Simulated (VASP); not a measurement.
Computed with PBE GGA with D3 dispersion (zero damping), VASP's PBE PAW potentials (set 64) (plane waves; VASP 6.6.1).

The input files of a VASP run:

INCAR:
```
# general
SYSTEM = AlB2
PREC   = Accurate
ENCUT  = 520
LREAL  = F
LASPH  = T   # aspherical one-centre terms

# electronic loop
EDIFF  = 1E-7   # SCF stop (eV)
NELM   = 100
ALGO   = Normal   # blocked Davidson

# smearing
ISMEAR = 1
SIGMA  = 0.1   # width (eV)

# functional
GGA    = PE   # PBE
IVDW   = 11   # D3, zero damping

# ions
IBRION = 2
NSW    = 30
ISIF   = 4
EDIFFG = -0.01   # ionic stop

# output
LWAVE  = F
LCHARG = F
```

File KPOINTS:
```
Automatic mesh
0
Gamma
12 12 9
0 0 0
```

**POSCAR**
```
AlB2
1.0
  1.5270399248  -2.6449102675   0.0000000000
  1.5270399248   2.6449102675   0.0000000000
  0.0000000000   0.0000000000   3.3366152621
Al B
1 2
Cartesian
  0.0000000000   0.0000000000   3.3366152621
  1.5270399248   0.8816385191   1.6683076311
  1.5270399248  -0.8816385191   1.6683076311
```

POTCAR, in this order: Al B (PBE.64 set). Program: vasp_std.

Task: What does the run give for the energy per atom (σ→0), dispersion energy, band gap (on the k-mesh)?

Result: 
```
Quantity                                                     Value
------------------------  ----------------------------------------
energy per atom (σ→0)                               -5.893 eV/atom
dispersion energy                                        -0.424 eV
band gap (on the k-mesh)  none (metal, semimetal or under 0.01 eV)
```

### OSZICAR
```
...
DAV:   1    -0.172568940389E+02   -0.44666E-02   -0.66348E-02  2232   0.225E+00    0.179E-01
DAV:   2    -0.172555337574E+02    0.13603E-02   -0.35809E-03  1984   0.408E-01    0.917E-02
DAV:   3    -0.172553108987E+02    0.22286E-03   -0.11483E-03  1992   0.205E-01    0.304E-02
DAV:   4    -0.172553038066E+02    0.70921E-05   -0.40364E-05  1808   0.526E-02    0.898E-03
DAV:   5    -0.172553035964E+02    0.21014E-06   -0.36376E-06  2024   0.125E-02    0.282E-03
DAV:   6    -0.172553034787E+02    0.11772E-06   -0.36258E-07  1792   0.427E-03    0.577E-04
DAV:   7    -0.172553034745E+02    0.42518E-08   -0.80576E-09  1064   0.831E-04
   2 F= -.17679057E+02 E0= -.17678917E+02  d E =-.262231E-02
```

The compound is AlB2 in the AlB2 type structure. This cell is one point of a volume scan, at 1.06 of the reference volume. Symmetry was kept, so distortions that lower it aren't found. The electron count is odd and the run is not spin-polarised, which forces a metal.
